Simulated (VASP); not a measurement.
**SnF: single point with PBE**

Crystal: SnF.

```
Sn F
1.0
     1.65396    0.95492    4.32430
    -1.65396    0.95492    4.32430
     0.00000   -1.90983    4.32430
Sn F
1 1
Cartesian
  0.0000 0.0000 12.4140
  0.0000 0.0000 10.3046
```

The cell was built by a generator and needn't be a form met in nature.

```yaml
Program: VASP 6.6.1
Task: single point
Functional: PBE
Potentials_or_basis: VASP PAW PBE potentials, release 64 (Sn_d, F)
Cutoff: 520 eV
k_mesh: 9 × 9 × 9
Occupations: fermi-dirac, width 0.05 eV
Spin: no spin polarisation
```

| Item | Value |
| --- | --- |
| Pressure | -0.3 GPa |
| Largest force | 0.055 eV/Å |
| Band gap on the k mesh | none (metal or under the smearing width) |

Forces in eV/Å, atoms in the order of the input:
```
Sn   0.000  0.000  0.055
F    0.000  0.000 -0.055
```

Stress tensor (GPa, compression positive):
```
-0.72  0.00  0.00
 0.00 -0.72  0.00
 0.00  0.00  0.42
```

Levels at points of the mesh, in eV from the Fermi level:
| k point | band 8 | band 9 | band 10 | band 11 | band 12 | band 13 |
| --- | --- | --- | --- | --- | --- | --- |
| (0.00, 0.00, 0.00) | -6.22 | -3.99 | -3.99 | 3.28 | 6.96 | 7.72 |

Wall time 76 s on 1 thread of Intel(R) Xeon(R) Platinum 8488C (Sapphire Rapids) (shared host), peak memory 0.22 GiB.

Caveat: an odd number of electrons without spin polarisation forces a metal; a magnetic or distorted state may lie lower.
